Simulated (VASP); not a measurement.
Data:

```yaml
crystal:
  lattice:
    - [0.00000, 2.36222, 2.36222]
    - [2.36222, 0.00000, 2.36222]
    - [2.36222, 2.36222, 0.00000]
  atoms:
    - { symbol: Cd, position: [0.00000, 0.00000, 0.00000] }
    - { symbol: O, position: [0.50000, 0.50000, 0.50000] }
```

The numbers are results of r2SCAN meta-GGA, VASP's PBE PAW potentials (set 64) (plane waves; VASP), not measurements. Numerical set-up: 520 eV cut-off, 11×11×11 Γ-centred mesh, tetrahedra with Blöchl corrections, potentials Cd O.

Problem. Tabulate the total density of states (states/eV per cell) against energy (eV; zero at the valence-band maximum or, without a gap, the Fermi level).

Solution. 
```
E (eV)  DOS (states/eV)
------  ---------------
-9.96              0.00
-9.84              0.00
-9.60              0.00
-9.48              0.00
-9.24              0.00
-9.12              0.00
-8.88              0.00
-8.76              0.00
-8.64              0.00
-8.40              0.00
-8.28              0.00
-8.04              0.00
-7.92              0.00
-7.80              0.00
-7.56              0.81
-7.44              2.24
-7.20              11.9
-7.08              9.67
-6.84              4.94
-6.72              3.62
-6.60              4.13
-6.36              10.8
-6.24              10.9
-6.00              0.81
-5.88              0.01
-5.76              0.00
-5.52              0.00
-5.40              0.00
-5.16              0.00
-5.04              0.00
-4.80              0.00
-4.68              0.00
-4.56              0.00
-4.32              0.00
-4.20              0.00
-3.96              0.14
-3.84              0.23
-3.72              1.78
-3.48              3.27
-3.36              3.33
-3.12              0.92
-3.00              0.52
-2.76              0.51
-2.64              0.86
-2.52              1.05
-2.28              1.15
-2.16              1.15
-1.92              1.28
-1.80              1.52
-1.68              1.74
-1.44              1.99
-1.32              2.20
-1.08              1.83
-0.96              1.74
-0.72              1.60
-0.60              1.58
-0.48              1.57
-0.24              1.70
-0.12              1.00
0.12               0.00
0.24               0.00
0.36               0.00
0.60               0.01
0.72               0.01
0.96               0.02
1.08               0.02
1.32               0.03
1.44               0.03
1.56               0.04
1.80               0.05
1.92               0.05
2.16               0.06
2.28               0.07
2.40               0.08
2.64               0.09
2.76               0.10
3.00               0.11
3.12               0.12
3.36               0.14
3.48               0.16
```
Within 2 eV below the valence-band maximum the largest weight inside VASP's projection spheres is O p.

The structure was generated: CdO was put into the rock salt type (Fm-3m), which need not be its known phase. It was relaxed first, which changed the volume by +13 %.
